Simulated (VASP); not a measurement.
# Cs3Tl (Fm-3m) in VASP: a series of runs

The runs below take Cs3Tl through single point, relaxation of cell and atoms, with PBE.

Program: VASP 6.6.1. These are calculated values, not measurements. Logs are shortened: lines on timing, memory, paths and dates and some standing lists are left out, and cuts for length are marked.

## Step 1: The cell of the first run

It takes space group Fm-3m (No. 225, cubic). Conventional cell: a = 10.373 Å, b = 10.373 Å, c = 10.373 Å, α = 90.00°, β = 90.00°, γ = 90.00°. Within 5.9 Å of Tl (site symmetry m-3m) lie 14 Cs at 4.49 to 5.19 Å. Cs (site symmetry m-3m) has 8 Cs at 4.49 Å and 6 Tl at 5.19 Å within 5.9 Å. Cs (site symmetry -43m) has 4 Tl at 4.49 Å and 10 Cs at 4.49 to 5.19 Å within 5.9 Å.

## Step 2: Single point, PBE

INCAR reads:

```
ALGO     = Normal         # electronic algorithm
EDIFF    = 1E-7           # SCF threshold, eV
ENCUT    = 520            # plane-wave cutoff, eV
GGA      = PE             # functional
ISIF     = 2              # what is computed and relaxed
ISMEAR   = -1             # smearing method
LASPH    = True           # aspherical terms in the spheres
LCHARG   = False          # write CHGCAR
LREAL    = False          # projectors in reciprocal space
LWAVE    = False          # write WAVECAR
NBANDS   = 28             # bands
NELM     = 80             # most SCF steps
PREC     = Accurate       # precision mode
SIGMA    = 0.05           # smearing width, eV
```

KPOINTS reads:

```
k-points
0
Gamma
  4 4 4
```

POSCAR reads:

```
Cs3Tl
1.0
    0.0000000000      5.1866323281      5.1866323281
    5.1866323281      0.0000000000      5.1866323281
    5.1866323281      5.1866323281      0.0000000000
Tl Cs
1 3
Direct
    0.0000000000      0.0000000000      0.0000000000
    0.5000000000      0.5000000000      0.5000000000
    0.7500000000      0.7500000000      0.7500000000
    0.2500000000      0.2500000000      0.2500000000
```

Potentials or basis: VASP PAW PBE potentials, release 64 (Tl_d, Cs_sv).

The run is started by

```
$ cat potpaw_PBE.64/Tl_d/POTCAR potpaw_PBE.64/Cs_sv/POTCAR > POTCAR
$ mpirun -np 1 vasp_std > vasp.out
```

OUTCAR:

```text
EDIFF = 1E-7
   ENCUT = 520
   GGA = PE
   ISIF = 2
   ISMEAR = -1
   LASPH = True
   LREAL = False
   NELM = 80
   PREC = Accurate

 ion  position               nearest neighbor table
   1  0.000  0.000  0.000-
   2  0.500  0.500  0.500-
   3  0.750  0.750  0.750-
   4  0.250  0.250  0.250-

  LATTYP: Found a face centered cubic cell.
 ALAT       =    10.3732646562

  Lattice vectors:

 A1 = (   0.0000000000,   5.1866323281,   5.1866323281)
 A2 = (   5.1866323281,   0.0000000000,   5.1866323281)
 A3 = (   5.1866323281,   5.1866323281,   0.0000000000)

Analysis of symmetry for initial positions (statically):
=====================================================================
 Subroutine PRICEL returns:
 Original cell was already a primitive cell.

 Routine SETGRP: Setting up the symmetry group for a
 face centered cubic supercell.

 Subroutine GETGRP returns: Found 48 space group operations
 (whereof 48 operations were pure point group operations)
 out of a pool of 48 trial point group operations.

The static configuration has the point symmetry O_h .

Analysis of symmetry for dynamics (positions and initial velocities):
=====================================================================
 Subroutine PRICEL returns:
 Original cell was already a primitive cell.

 Routine SETGRP: Setting up the symmetry group for a
 face centered cubic supercell.

 Subroutine GETGRP returns: Found 48 space group operations
 (whereof 48 operations were pure point group operations)
 out of a pool of 48 trial point group operations.

The dynamic configuration has the point symmetry O_h .

 Subroutine INISYM returns: Found 48 space group operations
 (whereof 48 operations are pure point group operations),
 and found     1 'primitive' translations

----------------------------------------------------------------------------------------

                                     Primitive cell

  volume of cell :     279.0528

  direct lattice vectors                    reciprocal lattice vectors
     0.000000000  5.186632328  5.186632328    -0.096401667  0.096401667  0.096401667
     5.186632328  0.000000000  5.186632328     0.096401667 -0.096401667  0.096401667
     5.186632328  5.186632328  0.000000000     0.096401667  0.096401667 -0.096401667

  length of vectors
     7.335005781  7.335005781  7.335005781     0.166972584  0.166972584  0.166972584

  position of ions in fractional coordinates (direct lattice)
     0.000000000  0.000000000  0.000000000
     0.500000000  0.500000000  0.500000000
     0.750000000  0.750000000  0.750000000
     0.250000000  0.250000000  0.250000000

  ion indices of the primitive-cell ions
   primitive index   ion index
                 1           1
                 2           2
                 3           3
                 4           4

----------------------------------------------------------------------------------------

 KPOINTS: k-points

Automatic generation of k-mesh.
 Grid dimensions read from file:
 generate k-points for:    4    4    4

 Generating k-lattice:

  Cartesian coordinates                     Fractional coordinates (reciprocal lattice)
    -0.024100417  0.024100417  0.024100417     0.250000000  0.000000000  0.000000000
     0.024100417 -0.024100417  0.024100417     0.000000000  0.250000000  0.000000000
     0.024100417  0.024100417 -0.024100417     0.000000000  0.000000000  0.250000000

  Length of vectors
     0.041743146  0.041743146  0.041743146

  Shift w.r.t. Gamma in fractional coordinates (k-lattice)
     0.000000000  0.000000000  0.000000000

 Subroutine IBZKPT returns following result:
 ===========================================

 Found      8 irreducible k-points:

 Following reciprocal coordinates:
            Coordinates               Weight
  0.000000  0.000000  0.000000      1.000000
  0.250000  0.000000  0.000000      8.000000
  0.500000  0.000000  0.000000      4.000000
  0.250000  0.250000  0.000000      6.000000
  0.500000  0.250000  0.000000     24.000000
 -0.250000  0.250000  0.000000     12.000000
  0.500000  0.500000  0.000000      3.000000
 -0.250000  0.500000  0.250000      6.000000
   k-points           NKPTS =      8   k-points in BZ     NKDIM =      8   number of bands    NBANDS=     28
   number of dos      NEDOS =    301   number of ions     NIONS =      4
   total plane-waves  NPLWV = 175616
   dimension x,y,z NGX =    56 NGY =   56 NGZ =   56
   dimension x,y,z NGXF=   112 NGYF=  112 NGZF=  112
   ions per type =               1   3
   NGX,Y,Z   is equivalent  to a cutoff of  12.69, 12.69, 12.69 a.u.
   NGXF,Y,Z  is equivalent  to a cutoff of  25.38, 25.38, 25.38 a.u.
 SYSTEM =  unknown system
   PREC   = accura    normal or accurate (medium, high low for compatibility)
   ISTART =      0    job   : 0-new  1-cont  2-samecut
   ICHARG =      2    charge: 1-file 2-atom 10-const
   ISPIN  =      1    spin polarized calculation?
   LNONCOLLINEAR =      F non collinear calculations
   LSORBIT =      F    spin-orbit coupling
   LASPH  =      T    aspherical Exc in radial PAW
   ENCUT  =  520.0 eV  38.22 Ry    6.18 a.u.  13.64 13.64 13.64*2*pi/ulx,y,z
   NELM   =     80;   NELMIN=  2; NELMDL= -5     # of ELM steps
   EDIFF  = 0.1E-06   stopping-criterion for ELM
   LREAL  =      F    real-space projection
   EDIFFG = 0.1E-05   stopping-criterion for IOM
   NSW    =      0    number of steps for IOM
   IBRION =     -1    ionic relax: 0-MD 1-quasi-New 2-CG
   NFREE  =      0    steps in history (QN), initial steepest desc. (CG)
   ISIF   =      2    stress and relaxation
   ISYM   =      2    0-nonsym 1-usesym 2-fastsym
   POTIM  = 0.5000    time-step for ionic-motion
   TEBEG  =    0.0;   TEEND  =   0.0 temperature during run
   PSTRESS=    0.0 pullay stress
   NELECT =      40.0000    total number of electrons
   NUPDOWN=      -1.0000    fix difference up-down
   EMIN   =  10.00;   EMAX   =-10.00  energy-range for DOS
   EFERMI =   0.00;   METHOD = LEGACY
   ISMEAR =    -1;   SIGMA  =   0.05  broadening in eV -4-tet -1-fermi 0-gaus
   EFERMI_NEDOS =   21; number of points for ismear=-14 and -15
   IALGO  =     38    algorithm
   IMIX   =      4    mixing-type and parameters
     AMIX     =   0.40;   BMIX     =  1.00
     AMIX_MAG =   1.60;   BMIX_MAG =  1.00
  volume/ion in A,a.u.               =      69.76       470.79
  Fermi-wavevector in a.u.,A,eV,Ry     =   0.856774  1.619067  9.987504  0.734061
  Thomas-Fermi vector in A             =   1.973726
   LORBIT       =      0    0 simple, 1 ext, 2 COOP (PROOUT), +10 PAW based schemes
   GGA     = PE    functional components
   LHFCALC =     F    Hartree Fock is set to
   AEXX    =    0.0000 exact exchange contribution
   IVDW    =     0    specifies the selected vdW correction
   LEPSILON=     F    determine dielectric tensor
   LRPA    =     F    only Hartree local field effects (RPA)
 non-spin polarized calculation
  energy-cutoff  :      520.00
  volume of cell :      279.05
 maximum number of plane-waves:      7631
 NGX is ok and might be reduce to    56
   NGX = 27   NGY = 27   NGZ = 27

 number of electron      39.9999995 magnetization

 Free energy of the ion-electron system (eV)
  ---------------------------------------------------
  ext. energy  EPLUGINS =         0.00000000
  ---------------------------------------------------
  free energy    TOTEN  =        -4.49845710 eV

  energy without entropy =       -4.43380694  energy(sigma->0) =       -4.46613202

 E-fermi :   1.6630     XC(G=0):  -6.7230

 val. band max:        1.6485355836   @ k =   0.5000   0.0000   0.0000
 cond. band min:       1.6712232565   @ k =   0.2500   0.0000   0.0000
 fundamental gap:      0.0226876729
 Fermi energy:         1.6629774387

 k-point     1 :       0.0000    0.0000    0.0000
  band No.  band energies     occupation
      1     -22.2479      2.00000
      2     -21.7663      2.00000
      3     -21.7561      2.00000
      4      -9.8017      2.00000
      5      -9.8017      2.00000
      6      -9.8017      2.00000
[... 20 lines left out ...]
     27       3.6424      0.00000
     28       5.2633      0.00000

 k-point     2 :       0.2500    0.0000    0.0000
  band No.  band energies     occupation
      1     -22.2469      2.00000
      2     -21.7655      2.00000
      3     -21.7579      2.00000
      4      -9.8010      2.00000
      5      -9.8010      2.00000
      6      -9.7992      2.00000
[... 20 lines left out ...]
     27       3.5793      0.00000
     28       4.2897      0.00000

 k-point     3 :       0.5000    0.0000    0.0000
  band No.  band energies     occupation
      1     -22.2459      2.00000
      2     -21.7626      2.00000
      3     -21.7618      2.00000
      4      -9.8005      2.00000
      5      -9.8005      2.00000
      6      -9.7965      2.00000
[... 20 lines left out ...]
     27       3.5935      0.00000
     28       4.5101      0.00000

 k-point     4 :       0.2500    0.2500    0.0000
  band No.  band energies     occupation
      1     -22.2466      2.00000
      2     -21.7656      2.00000
      3     -21.7582      2.00000
      4      -9.8004      2.00000
      5      -9.8004      2.00000
      6      -9.7989      2.00000
[... 20 lines left out ...]
     27       3.6623      0.00000
     28       4.6193      0.00000

 k-point     5 :       0.5000    0.2500    0.0000
  band No.  band energies     occupation
      1     -22.2456      2.00000
      2     -21.7639      2.00000
      3     -21.7610      2.00000
      4      -9.7995      2.00000
      5      -9.7989      2.00000
      6      -9.7971      2.00000
[... 20 lines left out ...]
     27       3.7986      0.00000
     28       4.2692      0.00000

 k-point     6 :      -0.2500    0.2500    0.0000
  band No.  band energies     occupation
      1     -22.2460      2.00000
      2     -21.7641      2.00000
      3     -21.7604      2.00000
      4      -9.8000      2.00000
      5      -9.7991      2.00000
      6      -9.7977      2.00000
[... 20 lines left out ...]
     27       3.7916      0.00000
     28       3.9042      0.00000

 k-point     7 :       0.5000    0.5000    0.0000
  band No.  band energies     occupation
      1     -22.2453      2.00000
      2     -21.7648      2.00000
      3     -21.7604      2.00000
      4      -9.7987      2.00000
      5      -9.7987      2.00000
      6      -9.7964      2.00000
[... 20 lines left out ...]
     27       3.7196      0.00000
     28       4.0243      0.00000

 k-point     8 :      -0.2500    0.5000    0.2500
  band No.  band energies     occupation
      1     -22.2453      2.00000
      2     -21.7626      2.00000
      3     -21.7626      2.00000
      4      -9.7987      2.00000
      5      -9.7976      2.00000
      6      -9.7976      2.00000
[... 20 lines left out ...]
     27       4.1851      0.00000
     28       4.1883      0.00000

------------------------ aborting loop because EDIFF is reached ----------------------------------------

  FORCE on cell =-STRESS in cart. coord.  units (eV):
  Direction    XX          YY          ZZ          XY          YZ          ZX
  --------------------------------------------------------------------------------------
  -------------------------------------------------------------------------------------
  Total       -0.0446994     -0.0446994     -0.0446994     -0.0000000      0.0000000     -0.0000000
  in kB       -0.2566409     -0.2566409     -0.2566409     -0.0000000      0.0000000     -0.0000000
  external PRESSURE =      -0.2566409 kB  Pullay stress =       0.0000000 kB

 VOLUME and BASIS-vectors are now :
 -----------------------------------------------------------------------------
  energy-cutoff  :      520.00
  volume of cell :      279.05
      direct lattice vectors                 reciprocal lattice vectors
     0.000000000  5.186632328  5.186632328    -0.096401667  0.096401667  0.096401667
     5.186632328  0.000000000  5.186632328     0.096401667 -0.096401667  0.096401667
     5.186632328  5.186632328  0.000000000     0.096401667  0.096401667 -0.096401667

 POSITION                                       TOTAL-FORCE (eV/Angst)
 -----------------------------------------------------------------------------------
      0.00000      0.00000      0.00000         0.000000     -0.000000     -0.000000
      5.18663      5.18663      5.18663         0.000000     -0.000000     -0.000000
      7.77995      7.77995      7.77995        -0.000000     -0.000000      0.000000
      2.59332      2.59332      2.59332         0.000000      0.000000     -0.000000
 -----------------------------------------------------------------------------------
    total drift:                               -0.000000      0.000000      0.000000

  FREE ENERGIE OF THE ION-ELECTRON SYSTEM (eV)
  ---------------------------------------------------
  free  energy   TOTEN  =        -4.4984570962 eV

  energy  without entropy=       -4.4338069439  energy(sigma->0) =       -4.46613202
```

Wall time 50 s (1 thread of AMD EPYC 9R45 (Zen 5), shared host); peak memory 0.4 GiB.

Results:

```
Free energy            : -4.4985 eV
Pressure               : 0.0 GPa
Band gap on the k mesh : zero (bands 20 and 21 overlap by 0.35 eV)
```

Levels at points of the mesh, in eV from the Fermi level:
```
           k point  band 16  band 17  band 18  band 19  band 20  band 21  band 22  band 23
(0.00, 0.00, 0.00)   -10.17   -10.17    -5.95    -0.50     0.08     0.08     0.08     0.89
(0.50, 0.00, 0.00)   -10.19   -10.19    -5.85    -0.94    -0.01    -0.01     1.15     1.47
(0.50, 0.50, 0.00)   -10.20   -10.19    -5.84    -0.78     0.33     0.33     0.45     0.53
```

Caveat: spin-orbit coupling is left out, which moves the levels of the heavy elements.

## Step 3: Relaxation of cell and atoms, PBE

This run uses another cell than the first one, of 82.15 Å³/atom.

INCAR reads:

```
SYSTEM = Cs3Tl
ALGO = Normal
EDIFF = 1E-6
EDIFFG = -0.015
ENCUT = 600
GGA = PE
IBRION = 2
ISIF = 3
ISMEAR = -1
LASPH = .True.
LCHARG = .False.
LREAL = .False.
LWAVE = .False.
NELM = 60
NSW = 90
PREC = Accurate
SIGMA = 0.05
```

KPOINTS reads:

```
k-points
0
Gamma
  4 4 4
  0 0 0
```

POSCAR reads:

```
Cs3Tl
1.0
    0.0000000000      5.4770000000      5.4770000000
    5.4770000000      0.0000000000      5.4770000000
    5.4770000000      5.4770000000      0.0000000000
Tl Cs
1 3
Direct
    0.0000000000      0.0000000000      0.0000000000
    0.5000000000      0.5000000000      0.5000000000
    0.7500000000      0.7500000000      0.7500000000
    0.2500000000      0.2500000000      0.2500000000
```

Potentials or basis: VASP PAW PBE potentials, release 64 (Tl_d, Cs_sv).

The run is started by

```
$ cat potpaw_PBE.64/Tl_d/POTCAR potpaw_PBE.64/Cs_sv/POTCAR > POTCAR
$ mpirun -np 1 vasp_std > vasp.out
```

OUTCAR:

```text
SYSTEM = Cs3Tl
   EDIFF = 1E-6
   EDIFFG = -0.015
   ENCUT = 600
   GGA = PE
   IBRION = 2
   ISIF = 3
   ISMEAR = -1
   LASPH = .True.
   LREAL = .False.
   NELM = 60
   NSW = 90
   PREC = Accurate

 ion  position               nearest neighbor table
   1  0.000  0.000  0.000-
   2  0.500  0.500  0.500-
   3  0.750  0.750  0.750-
   4  0.250  0.250  0.250-

  LATTYP: Found a face centered cubic cell.
 ALAT       =    10.9540000000

  Lattice vectors:

 A1 = (   0.0000000000,   5.4770000000,   5.4770000000)
 A2 = (   5.4770000000,   0.0000000000,   5.4770000000)
 A3 = (   5.4770000000,   5.4770000000,   0.0000000000)

[... 167 lines left out ...]
  Direction    XX          YY          ZZ          XY          YZ          ZX
  --------------------------------------------------------------------------------------
  -------------------------------------------------------------------------------------
  Total       -0.7241512     -0.7241512     -0.7241512      0.0000000      0.0000000      0.0000000
  in kB       -3.5308689     -3.5308689     -3.5308689      0.0000000      0.0000000      0.0000000
  external PRESSURE =      -3.5308689 kB  Pullay stress =       0.0000000 kB
[... 139 lines left out ...]
--------------------------------------- Ionic step        5  -------------------------------------------

 number of electron      39.9999998 magnetization

 Free energy of the ion-electron system (eV)
  ---------------------------------------------------
  ext. energy  EPLUGINS =         0.00000000
  ---------------------------------------------------
  free energy    TOTEN  =        -4.49965724 eV

  energy without entropy =       -4.43501488  energy(sigma->0) =       -4.46733606

 E-fermi :   1.6523     XC(G=0):  -6.7128

 val. band max:        1.6385098780   @ k =   0.5000   0.0000   0.0000
 cond. band min:       1.6613344007   @ k =   0.2500   0.0000   0.0000
 fundamental gap:      0.0228245227
 Fermi energy:         1.6522530431

 k-point     1 :       0.0000    0.0000    0.0000
  band No.  band energies     occupation
      1     -22.2601      2.00000
      2     -21.7801      2.00000
      3     -21.7700      2.00000
      4      -9.8163      2.00000
      5      -9.8163      2.00000
      6      -9.8163      2.00000
[... 236 lines left out ...]
  FREE ENERGIE OF THE ION-ELECTRON SYSTEM (eV)
  ---------------------------------------------------
  free  energy   TOTEN  =        -4.4996572355 eV

  energy  without entropy=       -4.4350148813  energy(sigma->0) =       -4.46733606

 reached required accuracy - stopping structural energy minimisation
```

Wall time 3.9 min (1 thread of AMD EPYC 9R45 (Zen 5), shared host); peak memory 0.6 GiB.

What came out:

```yaml
Free_energy: -4.4997 eV
Relaxed_volume: 69.98 Å³/atom
Relaxed_cell: a = 7.343 Å, b = 7.343 Å, c = 7.343 Å, α = 60.00°, β = 60.00°, γ = 60.00°
Space_group_after_relaxing_to_0.1_Å: Fm-3m (No. 225)
Energy_gained_by_relaxing: 15.3 meV/atom
Ionic_steps: 5
Pressure_after_relaxing: 0.0 GPa
Band_gap_on_the_k_mesh: zero (bands 20 and 21 overlap by 0.35 eV)
```

The path:
```tsv
step	energy change (eV)	largest force (eV/Å)	pressure (GPa)	volume (Å³)
1	0.0000	0.0000	-0.35	328.59
2	-0.0177	0.0000	-0.31	320.06
3	-0.0532	0.0000	-0.15	295.34
4	-0.0328	0.0000	0.36	249.80
5	-0.0612	0.0000	-0.02	279.93
```

Final structure:
```xyz
4
Lattice="0.0000 5.1920 5.1920 5.1920 0.0000 5.1920 5.1920 5.1920 0.0000" Properties=species:S:1:pos:R:3 pbc="T T T"
Tl    0.0000    0.0000    0.0000
Cs    5.1920    5.1920    5.1920
Cs    7.7881    7.7881    7.7881
Cs    2.5960    2.5960    2.5960
```

Caveat: spin-orbit coupling is left out, which moves the levels of the heavy elements.
